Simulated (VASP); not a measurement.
The system is InP(110).

The cell holds 18 atoms: 9 In and 9 P. Its edges and angles: a = 4.204 Å, b = 5.946 Å, c = 32.817 Å, α = 90.0°, β = 90.0°, γ = 90.0°. It derives from InP. Vacuum lies along c.

```xyz
18
Lattice="4.2043 0.0000 0.0000 0.0000 5.9458 0.0000 0.0000 0.0000 32.8171" Properties=species:S:1:pos:R:3
In    0.0000    0.3420    8.4373
In    2.1021    2.8922    9.9935
In    0.0000    5.8889   12.2358
In    2.1021    2.9038   14.2841
In    0.0000    5.8938   16.4086
In    2.1021    2.9038   18.5331
In    0.0000    5.8889   20.5813
In    2.1021    2.8922   22.8237
In    0.0000    0.3420   24.3799
P     0.0000    4.3824   10.1248
P     2.1021    1.5899    7.7612
P     0.0000    4.3947   14.3174
P     2.1021    1.4408   12.1629
P     0.0000    4.3947   18.4998
P     2.1021    1.4352   16.4086
P     0.0000    4.3824   22.6923
P     2.1021    1.4408   20.6542
P     2.1021    1.5899   25.0559
```

Computed with VASP 6.6.1: r2SCAN; plane waves and PAW (In, P). Settings: PAW datasets (In, P), PAW release PBE 64, 6×4×1 k-mesh, ENCUT 320 eV, ISMEAR 0, SIGMA 0.03 eV. Semilocal band edges put the valence top too high and the gap too small. Spin-orbit coupling, left out here, would raise the valence top further.

**Question.** Give the electronic bands at this level of theory.

The 72 valence electrons fill 36 bands exactly, which allows a gap. The path shows a direct gap of 1.24 eV (valence top at Γ, conduction bottom at Γ).

The electronic bands at the labelled points (eV, zero at the valence-band top; v1 is the highest filled band, c1 the lowest empty one):

```tsv
point	v4	v3	v2	v1	c1	c2	c3	c4
Γ	-0.17	-0.14	-0.07	0.00	1.24	1.83	2.16	2.33
0.46 of the way	-0.95	-0.83	-0.59	-0.33	2.31	2.48	2.58	2.85
X	-1.38	-1.19	-0.81	-0.70	1.56	1.63	2.45	2.51
0.46 of the way	-1.20	-1.18	-0.75	-0.66	1.89	1.96	2.69	2.74
S	-1.06	-0.97	-0.68	-0.59	1.67	2.05	2.16	2.98
0.46 of the way	-0.90	-0.88	-0.58	-0.56	2.45	2.57	2.76	3.07
Y	-0.85	-0.83	-0.63	-0.63	1.83	1.92	2.08	2.22
0.46 of the way	-0.50	-0.50	-0.38	-0.37	2.04	2.10	2.18	2.22
Γ	-0.17	-0.14	-0.07	0.00	1.24	1.83	2.16	2.33
0.46 of the way	-0.84	-0.70	-0.46	-0.38	2.18	2.44	2.59	2.84
S	-1.06	-0.97	-0.68	-0.59	1.67	2.05	2.16	2.98
```

Of the projections kept (In, P), the largest for each band there; the rest of the weight can lie on other orbitals:

```tsv
point	v4	v3	v2	v1	c1	c2	c3	c4
Γ	P 0.65	P 0.61	P 0.61	P 0.63	In 0.52	P 0.51	In 0.79	In 0.58
X	P 0.51	P 0.51	P 0.62	P 0.62	In 0.89	In 0.90	In 0.83	In 0.75
S	P 0.54	P 0.53	P 0.60	P 0.64	In 0.79	In 0.76	In 0.65	In 0.69
Y	In 0.50	P 0.51	P 0.59	P 0.59	In 0.75	In 0.69	In 0.78	In 0.62
Γ	P 0.65	P 0.61	P 0.61	P 0.63	In 0.52	P 0.51	In 0.79	In 0.58
S	P 0.54	P 0.53	P 0.60	P 0.64	In 0.79	In 0.76	In 0.65	In 0.69
```

Wall times in the study that this comes from, which may hold more runs than are used here (VASP, r2SCAN, InP), all on 4 MPI ranks of Intel Xeon 6975P-C (Granite Rapids), shared host:

| run | atoms | k-mesh | cutoff | wall time |
| --- | --- | --- | --- | --- |
| cell relaxation | 2 | 6×6×6 | 350 eV | 24 s |
| SCF | 2 | 13×13×13 | 320 eV | 12 s |
| relaxation of atoms | 18 | 6×4×1 | 320 eV | 14 min |
| SCF and bands | 18 | 6×4×1 | 320 eV | 6.1 min |

[Lines on the potential files, build, host, timing and source positions are cut from VASP's logs without a mark.]

[Logs are printed without paths, hosts, clocks, repeated set-up lines and the standing remarks that a program may print on its own settings, such as how far it seeks lower states.]

[Hosts, paths, dates, database ids (printed as entryN), source tags and the programs' standing remarks are cut or masked in the printed files.]

[Runs that stopped without an error message from VASP are left out.]

[In band tables of VASP the shares of atoms and orbitals are scaled to a sum of 1 inside the atoms' spheres.]
